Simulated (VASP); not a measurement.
Computed with LDA (Ceperley-Alder, Perdew-Zunger), VASP's LDA PAW potentials (set 64) (plane waves; VASP 6.6.1).

The input files of a VASP run:

INCAR:
```
SYSTEM = MoS2
PREC = Accurate; ENCUT = 500; LREAL = F
LASPH = T
EDIFF = 1E-6; NELM = 100; ALGO = Normal
LMAXMIX = 4
ISMEAR = 1; SIGMA = 0.1
IBRION = 2; NSW = 40; ISIF = 3
EDIFFG = -0.02; PSTRESS = 450
LWAVE = F; LCHARG = F
```

File KPOINTS:
```
K-points
0
gamma
 12 12 3
```

### POSCAR
```
MoS2
1
    1.4451877241    -2.5031355633    -0.0000000000
    1.4451877241     2.5031355633     0.0000000000
    0.0000000000    -0.0000000000    10.4634497840
Mo S
2 4
Direct
  0.3333330000   0.6666670000   0.2500000000
  0.6666670000   0.3333330000   0.7500000000
  0.3333330000   0.6666670000   0.9010423933
  0.6666670000   0.3333330000   0.4010423933
  0.6666670000   0.3333330000   0.0989576067
  0.3333330000   0.6666670000   0.5989576067
```

POTCAR, in this order: Mo_sv S (LDA.64 set). Program: vasp_std.

Output

File OSZICAR:
```
       N       E                     dE             d eps       ncg     rms          rms(c)
DAV:   1     0.501650152130E+03    0.50165E+03   -0.29293E+04  2428   0.162E+03
DAV:   2    -0.178801106775E+02   -0.51953E+03   -0.50834E+03  2689   0.451E+02
DAV:   3    -0.479300315490E+02   -0.30050E+02   -0.29657E+02  3007   0.942E+01
DAV:   4    -0.484745698027E+02   -0.54454E+00   -0.53855E+00  2778   0.126E+01
DAV:   5    -0.484855796708E+02   -0.11010E-01   -0.11005E-01  2941   0.167E+00    0.519E+01
DAV:   6    -0.466896749842E+02    0.17959E+01   -0.89451E+00  2948   0.191E+01    0.195E+01
DAV:   7    -0.466042782337E+02    0.85397E-01   -0.49557E+00  2700   0.118E+01    0.105E+01
DAV:   8    -0.463120558531E+02    0.29222E+00   -0.18504E+00  2752   0.815E+00    0.385E+00
DAV:   9    -0.463206530315E+02   -0.85972E-02   -0.10675E-01  2983   0.170E+00    0.196E+00
DAV:  10    -0.463061897468E+02    0.14463E-01   -0.85676E-02  2805   0.180E+00    0.443E-01
DAV:  11    -0.463062995147E+02   -0.10977E-03   -0.35476E-03  2790   0.360E-01    0.306E-01
DAV:  12    -0.463062777542E+02    0.21761E-04   -0.15838E-04  2821   0.698E-02    0.206E-01
DAV:  13    -0.463062505619E+02    0.27192E-04   -0.10496E-04  2987   0.567E-02    0.486E-02
DAV:  14    -0.463062505610E+02    0.94860E-09   -0.61588E-06  2395   0.141E-02
   1 F= -.25043695E+02 E0= -.25043561E+02  d E =-.250437E+02
```

OUTCAR:
```
------------------------ aborting loop because EDIFF is reached ----------------------------------------
  FORCE on cell =-STRESS in cart. coord.  units (eV):
  Direction    XX          YY          ZZ          XY          YZ          ZX
  --------------------------------------------------------------------------------------
  Total       21.2064243     21.2063735     21.2569092      0.0000000      0.0000000      0.0000000
  in kB      448.8120466    448.8109703    449.8805055      0.0000000      0.0000000      0.0000000
  external PRESSURE =      -0.8321592 kB  Pullay stress =     450.0000000 kB
  volume of cell :       75.70
      direct lattice vectors                 reciprocal lattice vectors
     1.445187724 -2.503135563  0.000000000     0.345975815 -0.199749469  0.000000000
     1.445187724  2.503135563  0.000000000     0.345975815  0.199749469  0.000000000
     0.000000000  0.000000000 10.463449784     0.000000000  0.000000000  0.095570775
 POSITION                                       TOTAL-FORCE (eV/Angst)
 -----------------------------------------------------------------------------------
      1.44519      0.83438      2.61586         0.000000      0.000000      0.000000
      1.44519     -0.83438      7.84759        -0.000000      0.000000      0.000000
      1.44519      0.83438      9.42801        -0.000000     -0.000000      0.009392
      1.44519     -0.83438      4.19629        -0.000000     -0.000000      0.009392
      1.44519     -0.83438      1.03544        -0.000000     -0.000000     -0.009392
      1.44519      0.83438      6.26716        -0.000000     -0.000000     -0.009392
 -----------------------------------------------------------------------------------
    total drift:                                0.000000      0.001382     -0.000031
  FREE ENERGIE OF THE ION-ELECTRON SYSTEM (eV)
  ---------------------------------------------------
  free  energy   TOTEN  =       -46.3062505610 eV

  energy  without entropy=      -46.3058473833  energy(sigma->0) =      -46.30611617
  enthalpy is  TOTEN    =       -25.0436952773 eV   P V=       21.2625552837

 reached required accuracy - stopping structural energy minimisation
```
(Selected blocks of OUTCAR.)

**OUTCAR**
```
 val. band max:       12.9238020875   @ k =   0.3333   0.2500   0.0000

 cond. band min:      12.9792876636   @ k =   0.0833   0.0000   0.3333


 Fermi energy:        12.9678966022

 k-point     1 :       0.0000    0.0000    0.0000
  band No.  band energies     occupation
      1     -48.2381      2.00000
      2     -48.2381      2.00000
      3     -22.8520      2.00000
      4     -22.8485      2.00000
      5     -22.1554      2.00000
      6     -22.1554      2.00000
      7     -22.1554      2.00000
      8     -22.1554      2.00000
      9      -4.7663      2.00000
     10      -3.7942      2.00000
     11      -2.7647      2.00000
     12      -0.8805      2.00000
     13       3.5785      2.00000
     14       6.6360      2.00000
     15       7.2697      2.00000
     16       9.3280      2.00000
     17       9.3280      2.00000
     18       9.4072      2.00000
     19       9.4072      2.00000
     20      10.2383      2.00000
     21      10.6031      2.00000
     22      10.6032      2.00000
     23      10.9926      2.00000
     24      10.9927      2.00000
     25      13.3314     -0.00000
     26      13.6249     -0.00000
     27      14.7729     -0.00000
     28      14.7730     -0.00000
     29      15.2231      0.00000
     30      15.2245      0.00000
     31      15.3894      0.00000

 k-point     2 :       0.0833    0.0000    0.0000
  band No.  band energies     occupation
      1     -48.2292      2.00000
      2     -48.2292      2.00000
      3     -22.8374      2.00000
      4     -22.8340      2.00000
      5     -22.2252      2.00000
      6     -22.2252      2.00000
      7     -22.1706      2.00000
      8     -22.1706      2.00000
      9      -4.6156      2.00000
     10      -3.6929      2.00000
     11      -2.6127      2.00000
     12      -0.8473      2.00000
     13       3.7508      2.00000
     14       6.8042      2.00000
     15       7.0696      2.00000
     16       8.9795      2.00000
     17       9.1132      2.00000
...
```

The compound is MoS2 in the 2H layered structure. It was relaxed first under an external pressure of 45 GPa. In this run it is a metal: "val. band max" and "cond. band min" are only the levels on the k-mesh next below and above the Fermi energy, not the edges of a gap.
